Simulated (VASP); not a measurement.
OSZICAR of a VASP run on C (diamond):

**OSZICAR**
```
...
DAV:   3    -0.187705418587E+02   -0.11013E+00   -0.11013E+00  1440   0.112E+01
DAV:   4    -0.187706971606E+02   -0.15530E-03   -0.15530E-03  1896   0.445E-01
DAV:   5    -0.187706972068E+02   -0.46239E-07   -0.46239E-07  1432   0.568E-03    0.538E+00
DAV:   6    -0.183279208232E+02    0.44278E+00   -0.34013E-01  1400   0.463E+00    0.323E+00
DAV:   7    -0.181788649326E+02    0.14906E+00   -0.37789E-01  1624   0.499E+00    0.726E-01
DAV:   8    -0.181801086291E+02   -0.12437E-02   -0.18147E-03  1424   0.489E-01    0.455E-02
DAV:   9    -0.181801285413E+02   -0.19912E-04   -0.12957E-04  1960   0.101E-01    0.272E-02
DAV:  10    -0.181801417312E+02   -0.13190E-04   -0.14508E-05  1368   0.441E-02    0.592E-03
DAV:  11    -0.181801415908E+02    0.14040E-06   -0.42432E-08  2000   0.221E-03    0.143E-03
DAV:  12    -0.181801415887E+02    0.21573E-08   -0.11983E-08  1488   0.135E-03
   1 F= -.18180142E+02 E0= -.18180142E+02  d E =-.392062E-16
 Linear response reoptimize wavefunctions
DAV:   1    -0.181801415901E+02   -0.14072E-08   -0.10699E-10   968   0.129E-04
DAV:   2    -0.181801415901E+02   -0.17053E-12   -0.17301E-12   672   0.159E-05
 Linear response G [H, r] |phi>, progress :
  Direction:   1
       N       E                     dE             d eps       ncg     rms
RMM:   1    -0.336562507312E+02   -0.33656E+02   -0.92976E+00  3072   0.559E+01
RMM:   2    -0.324437252072E+02    0.12125E+01   -0.14109E+00  2112   0.117E+01
RMM:   3    -0.324518268071E+02   -0.81016E-02   -0.10259E-02  2215   0.899E-01
RMM:   4    -0.324518030183E+02    0.23789E-04   -0.11698E-04  2275   0.102E-01
RMM:   5    -0.324518053283E+02   -0.23101E-05   -0.19073E-06  2258   0.123E-02
RMM:   6    -0.324518054378E+02   -0.10943E-06    0.30680E-08  2265   0.165E-03
RMM:   7    -0.324518054474E+02   -0.96710E-08    0.10861E-07  1890   0.247E-04
RMM:   8    -0.324518054515E+02   -0.40593E-08    0.55929E-08  1463   0.526E-05
 Linear response G [H, r] |phi>, progress :
  Direction:   2
       N       E                     dE             d eps       ncg     rms
RMM:   1    -0.364721117937E+02   -0.36472E+02   -0.57706E+01  3029   0.536E+01
RMM:   2    -0.331048354930E+02    0.33673E+01   -0.91636E-01  2114   0.994E+00
RMM:   3    -0.331111598424E+02   -0.63243E-02   -0.68782E-03  2288   0.761E-01
RMM:   4    -0.331112180725E+02   -0.58230E-04   -0.73991E-05  2349   0.863E-02
RMM:   5    -0.331112196940E+02   -0.16215E-05   -0.14250E-06  2311   0.970E-03
RMM:   6    -0.331112197548E+02   -0.60740E-07   -0.13434E-09  2346   0.128E-03
RMM:   7    -0.331112197584E+02   -0.36282E-08    0.36660E-08  1834   0.178E-04
 Linear response G [H, r] |phi>, progress :
  Direction:   3
       N       E                     dE             d eps       ncg     rms
RMM:   1    -0.257329575037E+02   -0.25733E+02    0.20079E+01  2965   0.522E+01
RMM:   2    -0.223900843197E+02    0.33429E+01   -0.10409E+00  2092   0.105E+01
RMM:   3    -0.224102489539E+02   -0.20165E-01   -0.24102E-03  2165   0.842E-01
RMM:   4    -0.224110326597E+02   -0.78371E-03    0.84937E-04  2252   0.111E-01
RMM:   5    -0.224111193058E+02   -0.86646E-04    0.22031E-04  2192   0.169E-02
RMM:   6    -0.224111374183E+02   -0.18112E-04    0.52246E-05  2111   0.275E-03
RMM:   7    -0.224111414488E+02   -0.40305E-05    0.21465E-05  1673   0.550E-04
RMM:   8    -0.224111419710E+02   -0.52226E-06    0.11062E-04  1376   0.113E-04
RMM:   9    -0.224111421708E+02   -0.19973E-06   -0.73880E-06  1239   0.526E-05
RMM:  10    -0.224111424180E+02   -0.24723E-06   -0.75325E-06  1031   0.392E-05
RMM:  11    -0.224111422723E+02    0.14572E-06    0.42361E-06   793   0.375E-05
RMM:  12    -0.224111422725E+02   -0.23974E-09    0.00000E+00   543   0.375E-05
 Linear response to external field (no local field effect), progress :
  Direction:   1
       N       E                     dE             d eps       ncg     rms          rms(c)
RMM:   1    -0.189278940381E+00   -0.18928E+00   -0.70997E-01  2751   0.289E+00
RMM:   2    -0.193891557755E+00   -0.46126E-02   -0.16131E-03  2102   0.367E-01
RMM:   3    -0.193905116633E+00   -0.13559E-04   -0.11853E-05  2128   0.248E-02
RMM:   4    -0.193905224830E+00   -0.10820E-06   -0.10065E-07  2139   0.269E-03
RMM:   5    -0.193905225618E+00   -0.78835E-09   -0.97973E-10  1768   0.227E-04
 Linear response to external field (no local field effect), progress :
  Direction:   2
       N       E                     dE             d eps       ncg     rms          rms(c)
RMM:   1    -0.187203819726E+00   -0.18720E+00   -0.68582E-01  2743   0.293E+00
RMM:   2    -0.191741772409E+00   -0.45380E-02   -0.15153E-03  2108   0.367E-01
RMM:   3    -0.191753467855E+00   -0.11695E-04   -0.10850E-05  2122   0.238E-02
RMM:   4    -0.191753563842E+00   -0.95987E-07   -0.84612E-08  2136   0.249E-03
RMM:   5    -0.191753564467E+00   -0.62503E-09   -0.82113E-10  1757   0.207E-04
 Linear response to external field (no local field effect), progress :
  Direction:   3
       N       E                     dE             d eps       ncg     rms          rms(c)
RMM:   1    -0.940032362734E-01   -0.94003E-01   -0.34184E-01  2732   0.216E+00
RMM:   2    -0.964730414279E-01   -0.24698E-02   -0.77086E-04  2100   0.258E-01
RMM:   3    -0.964803988917E-01   -0.73575E-05   -0.69212E-06  2129   0.180E-02
RMM:   4    -0.964804756677E-01   -0.76776E-07   -0.65272E-08  2152   0.199E-03
RMM:   5    -0.964804763304E-01   -0.66274E-09   -0.91613E-10  1634   0.184E-04
 Linear response to external field, progress :
  Direction:   1
       N       E                     dE             d eps       ncg     rms          rms(c)
RMM:   1    -0.156845056301E+00   -0.15685E+00   -0.57937E-01  6414   0.266E+00
RMM:   2    -0.160702224324E+00   -0.38572E-02   -0.12951E-03  4916   0.330E-01    0.729E-01
RMM:   3    -0.160220275951E+00    0.48195E-03   -0.76029E-04  4948   0.260E-01    0.434E-01
RMM:   4    -0.168848350902E+00   -0.86281E-02   -0.11494E-03  4877   0.334E-01    0.384E-02
RMM:   5    -0.169612860430E+00   -0.76451E-03   -0.20488E-05  4954   0.428E-02    0.377E-03
RMM:   6    -0.169648565518E+00   -0.35705E-04   -0.24119E-07  5202   0.519E-03    0.193E-03
RMM:   7    -0.169665325785E+00   -0.16760E-04   -0.13441E-07  5078   0.430E-03    0.188E-04
RMM:   8    -0.169666385117E+00   -0.10593E-05   -0.68874E-10  4777   0.282E-04    0.518E-05
RMM:   9    -0.169666333014E+00    0.52103E-07   -0.88867E-11  4216   0.113E-04    0.464E-06
 Linear response to external field, progress :
  Direction:   2
       N       E                     dE             d eps       ncg     rms          rms(c)
RMM:   1    -0.156822592606E+00   -0.15682E+00   -0.57915E-01  6427   0.266E+00
RMM:   2    -0.160702086522E+00   -0.38795E-02   -0.13021E-03  4916   0.331E-01    0.729E-01
RMM:   3    -0.160221381849E+00    0.48070E-03   -0.76065E-04  4948   0.260E-01    0.434E-01
RMM:   4    -0.168848468992E+00   -0.86271E-02   -0.11495E-03  4877   0.334E-01    0.384E-02
RMM:   5    -0.169612697712E+00   -0.76423E-03   -0.20489E-05  4952   0.428E-02    0.377E-03
RMM:   6    -0.169648568529E+00   -0.35871E-04   -0.24056E-07  5204   0.518E-03    0.193E-03
RMM:   7    -0.169665313191E+00   -0.16745E-04   -0.13438E-07  5079   0.430E-03    0.188E-04
RMM:   8    -0.169666375283E+00   -0.10621E-05   -0.69099E-10  4784   0.282E-04    0.519E-05
RMM:   9    -0.169666321823E+00    0.53460E-07   -0.91558E-11  4209   0.113E-04    0.466E-06
 Linear response to external field, progress :
  Direction:   3
       N       E                     dE             d eps       ncg     rms          rms(c)
RMM:   1    -0.156818342875E+00   -0.15682E+00   -0.57911E-01  6426   0.266E+00
RMM:   2    -0.160702083532E+00   -0.38837E-02   -0.13024E-03  4916   0.331E-01    0.729E-01
RMM:   3    -0.160221381404E+00    0.48070E-03   -0.76068E-04  4948   0.260E-01    0.434E-01
RMM:   4    -0.168848459450E+00   -0.86271E-02   -0.11495E-03  4877   0.334E-01    0.384E-02
RMM:   5    -0.169612698471E+00   -0.76424E-03   -0.20487E-05  4952   0.428E-02    0.377E-03
RMM:   6    -0.169648570591E+00   -0.35872E-04   -0.24063E-07  5199   0.518E-03    0.193E-03
RMM:   7    -0.169665314337E+00   -0.16744E-04   -0.13438E-07  5077   0.430E-03    0.188E-04
RMM:   8    -0.169666376224E+00   -0.10619E-05   -0.68971E-10  4772   0.282E-04    0.519E-05
RMM:   9    -0.169666323427E+00    0.52797E-07   -0.85767E-11  4204   0.113E-04    0.466E-06
```

Problem. Which electronic solver shows in the log?

Solution. The ground state is solved by blocked Davidson alone (DAV lines), as the INCAR's ALGO = Normal asks. The RMM lines further down belong to the linear response to an electric field (LEPSILON = .TRUE.), and are no sign of ALGO = Fast or VeryFast.

Problem. Can the final energy be trusted as converged?

Solution. Self-consistency was reached. It stopped with EDIFF = 1E-8, NELM = 100 (PBE GGA, plane waves, VASP's PBE PAW potentials (set 64)).

The compound is C in the diamond structure. This cell is one point of a volume scan, at 1.02 of the reference volume.
